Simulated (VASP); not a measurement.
Consider the following.

```yaml
crystal:
  lattice:
    - [0.00000, 3.30687, 3.30687]
    - [3.30687, 0.00000, 3.30687]
    - [3.30687, 3.30687, 0.00000]
  atoms:
    - { symbol: Hg, position: [0.00000, 0.00000, 0.00000] }
    - { symbol: Te, position: [0.25000, 0.25000, 0.25000] }
```

Calculation: SCAN meta-GGA, VASP's PBE PAW potentials (set 64) (plane waves; VASP 6.6.1). Run with 520 eV cut-off, 10×10×10 Γ-centred mesh, first-order Methfessel-Paxton smearing of 0.10 eV, potentials Hg Te.

Problem. The job: HgTe (zinc blende), 2 atoms, SCAN, static run, 520 eV, 10×10×10 Γ-centred mesh. Roughly how much core time does it take on a busy server core?

Solution. About 6 core-minutes (one run on a shared machine, a rough figure). It had 47 irreducible k-points, 13 bands, up to 1980 plane waves and 36 electronic steps.

The compound is HgTe in the zinc blende structure. This cell is one point of a volume scan, at 1.06 of the reference volume.
